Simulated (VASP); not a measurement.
# Lattice vibrations of Titanium, part 2 of 3

Aim: the phonon dispersion and thermal properties of Titanium. The start is a cell from a database of measured crystal structures.

VASP 6.6.1; r2SCAN; plane waves and PAW (Ti).

So far. Step 2 (Relax the host): The run ended after 6 ionic steps, 0.017 eV below its first step, once forces and stress met EDIFFG = -0.02. The relaxed cell has a = 2.905, c = 4.663 Å (conventional setting).

### Step 3. Tight relaxation

Force constants are second derivatives, so residual forces and stress must first be far smaller than in an ordinary relaxation. Smearing and mesh differ from the relaxation before, which can move the cell too.

File INCAR:

```
SYSTEM = Ti
PREC = Accurate
ENCUT = 350
EDIFF = 1E-08
NELM = 120
ISMEAR = 1
SIGMA = 0.2
LREAL = .FALSE.
ALGO = Normal
METAGGA = R2SCAN
LASPH = .TRUE.
NBANDS = 10
LORBIT = 11
LWAVE = .FALSE.
LCHARG = .FALSE.
KPAR = 4
IBRION = 1
NSW = 30
ISIF = 3
EDIFFG = -0.002
POTIM = 0.4
```

File POSCAR:

```
Ti
1.0
    2.9051843317      0.0000000000      0.0000000000
   -1.4525921659      2.5159634340      0.0000000000
    0.0000000000      0.0000000000      4.6627024430
Ti
2
Direct
    0.6666666667      0.3333333333      0.7500000000
    0.3333333333      0.6666666667      0.2500000000
```

File KPOINTS:

```
Automatic mesh
0
Gamma
13 13 7
0 0 0
```

PAW data sets: Ti (PBE family, release 64).

Run with:

```sh
$ mpirun -np 4 vasp_std
```

What it wrote:

```text
[banner, memory and clock lines left out]
running    4 mpi-ranks, on    1 nodes
 distrk:  each k-point on    1 cores,    4 groups
 distr:  one band on    1 cores,    1 groups

 POSCAR found type information on POSCAR Ti
 POSCAR found :  1 types and       2 ions
 [... a notice as in an earlier step ...]

 LDA part: xc-table for (None), standard interpolation
 POSCAR, INCAR and KPOINTS ok, starting setup
 FFT: planning ... GRIDC
 FFT: planning ... GRID_SOFT
 FFT: planning ... GRID
 WAVECAR not read
 entering main loop
       N       E                     dE             d eps       ncg     rms          rms(c)
DAV:   1    -0.353471377713E+01   -0.35347E+01   -0.24563E+03  1680   0.542E+02
DAV:   2    -0.263243944488E+02   -0.22790E+02   -0.21656E+02  1714   0.971E+01
DAV:   3    -0.272446051143E+02   -0.92021E+00   -0.89960E+00  2336   0.220E+01
DAV:   4    -0.272535745209E+02   -0.89694E-02   -0.89429E-02  2128   0.189E+00
DAV:   5    -0.272536043947E+02   -0.29874E-04   -0.29871E-04  2014   0.916E-02    0.153E+01
DAV:   6    -0.260282087059E+02    0.12254E+01   -0.28506E+00  1698   0.165E+01    0.512E+00
DAV:   7    -0.257437494828E+02    0.28446E+00   -0.15318E+00  1776   0.110E+01    0.104E+00
DAV:   8    -0.257329897107E+02    0.10760E-01   -0.63599E-02  1708   0.245E+00    0.457E-01
DAV:   9    -0.257297662177E+02    0.32235E-02   -0.16930E-02  1842   0.105E+00    0.813E-02
DAV:  10    -0.257296655896E+02    0.10063E-03   -0.21749E-04  2160   0.143E-01    0.366E-02
DAV:  11    -0.257296043731E+02    0.61217E-04   -0.85372E-05  1780   0.769E-02    0.276E-03
DAV:  12    -0.257296042391E+02    0.13395E-06   -0.13042E-06  2338   0.867E-03    0.115E-03
DAV:  13    -0.257296058924E+02   -0.16533E-05   -0.94265E-08  1906   0.247E-03    0.310E-04
DAV:  14    -0.257296062504E+02   -0.35803E-06   -0.12484E-08   956   0.788E-04    0.729E-05
DAV:  15    -0.257296062032E+02    0.47243E-07   -0.91990E-10   854   0.280E-04    0.615E-05
DAV:  16    -0.257296061981E+02    0.50871E-08   -0.33652E-10   852   0.156E-04
   1 F= -.25729606E+02 E0= -.25731051E+02  d E =-.257296E+02
 BRION: g(F)=  0.220E-45 g(S)=  0.244E-02
 bond charge predicted
       N       E                     dE             d eps       ncg     rms          rms(c)
DAV:   1    -0.257315475019E+02   -0.19413E-02   -0.45543E-02  1680   0.136E+00    0.932E-02
DAV:   2    -0.257314502596E+02    0.97242E-04   -0.28217E-04  2406   0.124E-01    0.479E-02
DAV:   3    -0.257314553450E+02   -0.50854E-05   -0.44135E-05  1840   0.453E-02    0.741E-03
DAV:   4    -0.257314564447E+02   -0.10998E-05   -0.87502E-07  2282   0.881E-03    0.335E-03
DAV:   5    -0.257314569925E+02   -0.54782E-06   -0.71506E-07  1758   0.736E-03    0.921E-04
DAV:   6    -0.257314568420E+02    0.15053E-06   -0.28185E-08  2182   0.121E-03    0.204E-04
DAV:   7    -0.257314567699E+02    0.72147E-07   -0.10866E-09   854   0.260E-04    0.493E-05
DAV:   8    -0.257314567674E+02    0.24680E-08   -0.45510E-10   842   0.186E-04
   2 F= -.25731457E+02 E0= -.25732894E+02  d E =-.185057E-02
[...]
3 F= -.25732133E+02 E0= -.25733603E+02  d E =-.676435E-03
 BRION: g(F)=  0.973E-45 g(S)=  0.602E-04 retain N=  2 mean eig= 3.33
 eig:   2.136  4.518
 bond charge predicted
       N       E                     dE             d eps       ncg     rms          rms(c)
DAV:   1    -0.257321690230E+02   -0.35828E-04   -0.17926E-03  1680   0.314E-01    0.332E-02
DAV:   2    -0.257321679726E+02    0.10504E-05   -0.13154E-05  2324   0.267E-02    0.164E-02
DAV:   3    -0.257321692398E+02   -0.12672E-05   -0.38101E-06  1834   0.139E-02    0.197E-03
DAV:   4    -0.257321692868E+02   -0.47057E-07   -0.13657E-07  1872   0.388E-03    0.123E-03
DAV:   5    -0.257321694526E+02   -0.16573E-06   -0.80259E-08  1694   0.249E-03    0.306E-04
DAV:   6    -0.257321693155E+02    0.13709E-06   -0.28200E-09   856   0.432E-04    0.765E-05
DAV:   7    -0.257321692860E+02    0.29462E-07   -0.24977E-10   852   0.113E-04    0.103E-05
DAV:   8    -0.257321692819E+02    0.41190E-08   -0.20789E-11   846   0.415E-05
   4 F= -.25732169E+02 E0= -.25733639E+02  d E =-.360798E-04
 BRION: g(F)=  0.374E-44 g(S)=  0.339E-07 retain N=  2 mean eig= 1.80
 eig:   1.796  1.796
 reached required accuracy - stopping structural energy minimisation
```

Wall time 42 s (4 MPI ranks of Intel Xeon 6975P-C (Granite Rapids), shared host); peak memory 0.57 GiB.

Parts of OUTCAR (step 3):

```text
  LATTYP: Found a hexagonal cell.
 ALAT       =     2.9051843317
 C/A-ratio  =     1.6049592420

 Found     84 irreducible k-points:

   k-points           NKPTS =     84   k-points in BZ     NKDIM =     84   number of bands    NBANDS=     10

   dimension x,y,z NGX =    18 NGY =   18 NGZ =   28
   dimension x,y,z NGXF=    36 NGYF=   36 NGZF=   56

   ENCUT  =  350.0 eV  25.72 Ry    5.07 a.u.   4.43  4.43  7.11*2*pi/ulx,y,z

   NELECT =       8.0000    total number of electrons

 E-fermi :   3.2276

 k-point     1 :       0.0000    0.0000    0.0000
  band No.  band energies     occupation
      1      -3.3725      2.00000
      2       0.3449      2.00000
      3       3.8846     -0.00003
      4       4.0528     -0.00000
      5       4.0528     -0.00000
      6       4.1901     -0.00000
      7       4.5957     -0.00000
    ...

 k-point     2 :       0.0769    0.0000    0.0000
  band No.  band energies     occupation
      1      -3.1970      2.00000
      2       0.4791      2.00000
      3       3.5897     -0.02806
      4       3.7478     -0.00146
      5       4.1765     -0.00000
      6       4.4128     -0.00000
      7       4.5201     -0.00000
    ...

  Total        0.0001441      0.0001441      0.0013102     -0.0000000      0.0000000      0.0000000
  in kB        0.0067833      0.0067833      0.0616727     -0.0000000      0.0000000      0.0000000
  external PRESSURE =       0.0250797 kB  Pullay stress =       0.0000000 kB

  energy-cutoff  :      350.00
  volume of cell :       34.04
      direct lattice vectors                 reciprocal lattice vectors
     2.921073402 -0.000000000 -0.000000000     0.342339908  0.197650038 -0.000000000
    -1.460536701  2.529723772 -0.000000000     0.000000000  0.395300076  0.000000000
     0.000000000 -0.000000000  4.606273710     0.000000000  0.000000000  0.217095219

 POSITION                                       TOTAL-FORCE (eV/Angst)
 -----------------------------------------------------------------------------------
      1.46054      0.84324      3.45471         0.000000     -0.000000      0.000000
     -0.00000      1.68648      1.15157        -0.000000      0.000000     -0.000000
 -----------------------------------------------------------------------------------
    total drift:                                0.000000     -0.000000      0.000000

  FREE ENERGIE OF THE ION-ELECTRON SYSTEM (eV)
  ---------------------------------------------------
  free  energy   TOTEN  =       -25.7321692819 eV

  energy  without entropy=      -25.7365781677  energy(sigma->0) =      -25.73363891

 total charge
# of ion       s       p       d       tot
------------------------------------------
    1        0.554   0.641   2.341   3.536
    2        0.554   0.641   2.341   3.536
--------------------------------------------------
tot          1.109   1.282   4.681   7.072

[... 3 parts as in an earlier step ...]

[... 7 further parts left out ...]
```

CONTCAR:

```
Ti
   1.00000000000000
     2.9210734015924826   -0.0000000000003169   -0.0000000000000000
    -1.4605367008467889    2.5297237721707262   -0.0000000000000000
     0.0000000000000000   -0.0000000000000000    4.6062737101474589
  Ti
     2
Direct
     0.6666666667000030    0.3333333332999970    0.7500000000000000
     0.3333333332999970    0.6666666667000030    0.2500000000000000
```

The steps of the relaxation:

```
step  energy less that of the first step (eV)  largest force (eV/Å)  pressure (GPa)  volume (Å³)
   1                                   0.0000                0.0000           -0.15        34.08
   2                                  -0.0019                0.0000            0.08        34.02
   3                                  -0.0025                0.0000           -0.13        34.07
   4                                  -0.0026                0.0000            0.00        34.04
```

```
conventional cell, symmetrised  before  after  change
                         a (Å)   2.905  2.921  +0.5 %
                         b (Å)   2.905  2.921  +0.5 %
                         c (Å)   4.663  4.606  -1.2 %
              volume (Å³/atom)   17.04  17.02  -0.1 %
```

The relaxed structure:

```xyz
2
Lattice="2.9211 0.0000 0.0000 -1.4605 2.5297 0.0000 0.0000 0.0000 4.6063" Properties=species:S:1:pos:R:3 pbc="T T T"
Ti    1.4605    0.8432    3.4547
Ti    0.0000    1.6865    1.1516
```

Numbers from this step:

| Item | Value |
| --- | --- |
| electronic cycles | 39 |
| free energy (TOTEN) | -25.73 eV |
| energy at zero smearing | -25.73 eV |
| Fermi energy | 3.228 eV |
| pressure | 0.002508 GPa |

The run ended after 4 ionic steps, 0.003 eV below its first step, once forces and stress met EDIFFG = -0.002.

### Step 4. Force constants in the supercell

System of this step: Titanium. It takes space group P6_3/mmc (No. 194, hexagonal). Conventional cell: a = 2.921 Å, b = 2.921 Å, c = 4.606 Å, α = 90.00°, β = 90.00°, γ = 120.00°. Nearest to Ti lie 12 Ti at 2.85 to 2.92 Å.

Each independent atom is moved by 0.015 Å both ways; the forces give the force constants out to half the supercell.

File INCAR:

```
SYSTEM = Ti
PREC = Accurate
ENCUT = 350
EDIFF = 1E-07
NELM = 120
ISMEAR = 1
SIGMA = 0.2
LREAL = Auto
ALGO = Normal
METAGGA = R2SCAN
LASPH = .TRUE.
LWAVE = .FALSE.
LCHARG = .FALSE.
KPAR = 4
IBRION = 6
NSW = 1
NFREE = 2
POTIM = 0.015
ISIF = 0
ADDGRID = .TRUE.
```

File POSCAR:

```
Ti
1.0
    8.7632202048      0.0000000000      0.0000000000
   -4.3816101024      7.5891713166      0.0000000000
    0.0000000000      0.0000000000      9.2125474202
Ti
36
Direct
    0.2222222222      0.1111111111      0.3750000000
    0.2222222222      0.1111111111      0.8750000000
    0.2222222222      0.4444444444      0.3750000000
    0.2222222222      0.4444444444      0.8750000000
    0.2222222222      0.7777777778      0.3750000000
    0.2222222222      0.7777777778      0.8750000000
    0.5555555556      0.1111111111      0.3750000000
    0.5555555556      0.1111111111      0.8750000000
    0.5555555556      0.4444444444      0.3750000000
    0.5555555556      0.4444444444      0.8750000000
    0.5555555556      0.7777777778      0.3750000000
    0.5555555556      0.7777777778      0.8750000000
    0.8888888889      0.1111111111      0.3750000000
    0.8888888889      0.1111111111      0.8750000000
    0.8888888889      0.4444444444      0.3750000000
    0.8888888889      0.4444444444      0.8750000000
    0.8888888889      0.7777777778      0.3750000000
    0.8888888889      0.7777777778      0.8750000000
    0.1111111111      0.2222222222      0.1250000000
    0.1111111111      0.2222222222      0.6250000000
    0.1111111111      0.5555555556      0.1250000000
    0.1111111111      0.5555555556      0.6250000000
    0.1111111111      0.8888888889      0.1250000000
    0.1111111111      0.8888888889      0.6250000000
    0.4444444444      0.2222222222      0.1250000000
    0.4444444444      0.2222222222      0.6250000000
    0.4444444444      0.5555555556      0.1250000000
    0.4444444444      0.5555555556      0.6250000000
    0.4444444444      0.8888888889      0.1250000000
    0.4444444444      0.8888888889      0.6250000000
    0.7777777778      0.2222222222      0.1250000000
    0.7777777778      0.2222222222      0.6250000000
    0.7777777778      0.5555555556      0.1250000000
    0.7777777778      0.5555555556      0.6250000000
    0.7777777778      0.8888888889      0.1250000000
    0.7777777778      0.8888888889      0.6250000000
```

File KPOINTS:

```
Automatic mesh
0
Gamma
4 4 4
0 0 0
```

Run with:

```sh
$ mpirun -np 4 vasp_std
```

What it wrote:

```text
[banner, memory and clock lines left out]
running    4 mpi-ranks, on    1 nodes
 distrk:  each k-point on    1 cores,    4 groups
 distr:  one band on    1 cores,    1 groups

 POSCAR found type information on POSCAR Ti
 POSCAR found :  1 types and      36 ions
 [... a notice as in an earlier step ...]

 LDA part: xc-table for (None), standard interpolation
 POSCAR, INCAR and KPOINTS ok, starting setup
 FFT: planning ... GRIDC
 FFT: planning ... GRID_SOFT
 FFT: planning ... GRID
 WAVECAR not read
 entering main loop
       N       E                     dE             d eps       ncg     rms          rms(c)
DAV:   1     0.340219647375E+03    0.34022E+03   -0.37589E+04  2184   0.107E+03
DAV:   2    -0.375735028046E+03   -0.71595E+03   -0.69439E+03  2184   0.256E+02
DAV:   3    -0.482739745233E+03   -0.10700E+03   -0.10097E+03  3368   0.848E+01
DAV:   4    -0.490400098000E+03   -0.76604E+01   -0.74562E+01  3232   0.245E+01
DAV:   5    -0.490673154111E+03   -0.27306E+00   -0.26759E+00  3152   0.319E+00    0.652E+01
DAV:   6    -0.468465595183E+03    0.22208E+02   -0.49403E+01  2295   0.326E+01    0.218E+01
DAV:   7    -0.463347392225E+03    0.51182E+01   -0.25674E+01  2669   0.213E+01    0.369E+00
DAV:   8    -0.463215379454E+03    0.13201E+00   -0.13042E+00  2917   0.415E+00    0.195E+00
DAV:   9    -0.463165961115E+03    0.49418E-01   -0.36331E-01  2925   0.206E+00    0.381E-01
DAV:  10    -0.463164159966E+03    0.18011E-02   -0.17029E-02  3152   0.374E-01    0.174E-01
DAV:  11    -0.463163152645E+03    0.10073E-02   -0.17181E-03  2685   0.209E-01    0.906E-03
DAV:  12    -0.463163152891E+03   -0.24591E-06    0.25204E-04  3424   0.193E-02    0.917E-03
DAV:  13    -0.463163126089E+03    0.26802E-04    0.19069E-04  2880   0.766E-03    0.348E-03
DAV:  14    -0.463163115769E+03    0.10320E-04    0.11110E-04  3056   0.375E-03    0.783E-04
DAV:  15    -0.463163109329E+03    0.64401E-05    0.66343E-05  1840   0.665E-04    0.214E-04
DAV:  16    -0.463163105186E+03    0.41436E-05    0.41933E-05  1768   0.279E-04    0.186E-04
DAV:  17    -0.463163102259E+03    0.29269E-05    0.28143E-05  1720   0.219E-04    0.969E-05
DAV:  18    -0.463163100033E+03    0.22256E-05    0.20125E-05  1688   0.132E-04    0.139E-04
DAV:  19    -0.463163098460E+03    0.15734E-05    0.15315E-05  1656   0.108E-04    0.569E-05
DAV:  20    -0.463163097178E+03    0.12816E-05    0.12551E-05  1632   0.413E-05    0.739E-05
DAV:  21    -0.463163096055E+03    0.11235E-05    0.10827E-05  1536   0.489E-05    0.550E-05
DAV:  22    -0.463163094982E+03    0.10732E-05    0.10200E-05  1480   0.132E-05    0.625E-05
DAV:  23    -0.463163093947E+03    0.10344E-05    0.96708E-06  1464   0.268E-05    0.557E-05
DAV:  24    -0.463163092937E+03    0.10103E-05    0.94492E-06  1448   0.526E-06    0.623E-05
DAV:  25    -0.463163091977E+03    0.95963E-06    0.90445E-06  1440   0.178E-05    0.577E-05
DAV:  26    -0.463163091132E+03    0.84556E-06    0.80561E-06  1424   0.239E-07    0.627E-05
DAV:  27    -0.463163090420E+03    0.71138E-06    0.67842E-06  1416   0.729E-06    0.617E-05
DAV:  28    -0.463163089862E+03    0.55833E-06    0.54958E-06  1389  -0.100E-06    0.644E-05
DAV:  29    -0.463163089419E+03    0.44284E-06    0.43122E-06  1367   0.366E-06    0.645E-05
DAV:  30    -0.463163089088E+03    0.33146E-06    0.32717E-06  1335  -0.221E-06    0.666E-05
DAV:  31    -0.463163088841E+03    0.24612E-06    0.24382E-06  1335   0.161E-06    0.671E-05
DAV:  32    -0.463163088668E+03    0.17365E-06    0.17747E-06  1335   0.676E-07    0.681E-05
DAV:  33    -0.463163088541E+03    0.12687E-06    0.12825E-06  1335   0.181E-06    0.680E-05
DAV:  34    -0.463163088451E+03    0.89521E-07    0.93017E-07  1335  -0.160E-07
   1 F= -.46316309E+03 E0= -.46318560E+03  d E =0.675346E-01
 Found     2 degrees of freedom:
 Finite differences POTIM= 0.01500 DOF=   2
 bond charge predicted
       N       E                     dE             d eps       ncg     rms          rms(c)
DAV:   1    -0.463162113699E+03    0.97484E-03   -0.16640E-01  5460   0.107E+00    0.117E-01
DAV:   2    -0.463163231586E+03   -0.11179E-02   -0.12314E-02  8672   0.378E-01    0.220E-01
DAV:   3    -0.463162329124E+03    0.90246E-03   -0.79515E-03  8382   0.290E-01    0.655E-02
DAV:   4    -0.463162387784E+03   -0.58660E-04   -0.12327E-03  8392   0.119E-01    0.652E-02
DAV:   5    -0.463162318441E+03    0.69343E-04   -0.73078E-04  8344   0.832E-02    0.296E-02
DAV:   6    -0.463162304701E+03    0.13740E-04   -0.14955E-04  8464   0.393E-02    0.738E-03
DAV:   7    -0.463162305937E+03   -0.12354E-05   -0.10290E-05  8552   0.107E-02    0.551E-03
DAV:   8    -0.463162305835E+03    0.10150E-06   -0.41288E-06  8648   0.634E-03    0.325E-03
DAV:   9    -0.463162305776E+03    0.59428E-07   -0.18589E-06  8512   0.469E-03    0.232E-03
DAV:  10    -0.463162305687E+03    0.89123E-07   -0.92952E-07  7864   0.328E-03
   2 F= -.46316231E+03 E0= -.46318482E+03  d E =0.675361E-01
[...]
3 F= -.46316231E+03 E0= -.46318482E+03  d E =0.675363E-01
[...]
4 F= -.46316234E+03 E0= -.46318485E+03  d E =0.675305E-01
 Finite differences progress:
  Degree of freedom:   2/  2
  Displacement:        1/  2
  Total:               3/  4
 bond charge predicted
       N       E                     dE             d eps       ncg     rms          rms(c)
DAV:   1    -0.463161414137E+03    0.92129E-03   -0.61942E-01  2366   0.205E+00    0.237E-01
DAV:   2    -0.463166338855E+03   -0.49247E-02   -0.48968E-02  3740   0.776E-01    0.444E-01
DAV:   3    -0.463162327755E+03    0.40111E-02   -0.31551E-02  3610   0.600E-01    0.136E-01
DAV:   4    -0.463162653634E+03   -0.32588E-03   -0.40726E-03  3668   0.240E-01    0.129E-01
DAV:   5    -0.463162381026E+03    0.27261E-03   -0.31747E-03  3665   0.181E-01    0.553E-02
DAV:   6    -0.463162332000E+03    0.49026E-04   -0.62844E-04  3660   0.822E-02    0.161E-02
DAV:   7    -0.463162335398E+03   -0.33981E-05   -0.50208E-05  3692   0.228E-02    0.105E-02
DAV:   8    -0.463162336076E+03   -0.67833E-06   -0.15272E-05  3708   0.125E-02    0.712E-03
DAV:   9    -0.463162335534E+03    0.54252E-06   -0.84545E-06  3668   0.982E-03    0.463E-03
DAV:  10    -0.463162335195E+03    0.33889E-06   -0.40976E-06  3676   0.653E-03    0.146E-03
DAV:  11    -0.463162335227E+03   -0.32771E-07   -0.43887E-07  2548   0.259E-03
   5 F= -.46316234E+03 E0= -.46318485E+03  d E =0.675306E-01
 Finite differences progress:
  Degree of freedom:   2/  2
  Displacement:        2/  2
  Total:               4/  4
```

It took 56 min on 4 MPI ranks; peak memory 5.2 GiB; 3.7 h of CPU time.

(Continued in part 3 of 3.)

[Lines on the potential files, build, host, timing and source positions are cut from VASP's logs without a mark.]

[Logs are printed without paths, hosts, clocks, repeated set-up lines and the standing remarks that a program may print on its own settings, such as how far it seeks lower states.]

[Hosts, paths, dates, database ids (printed as entryN), source tags and the programs' standing remarks are cut or masked in the printed files.]

[Runs that stopped without an error message from VASP are left out.]
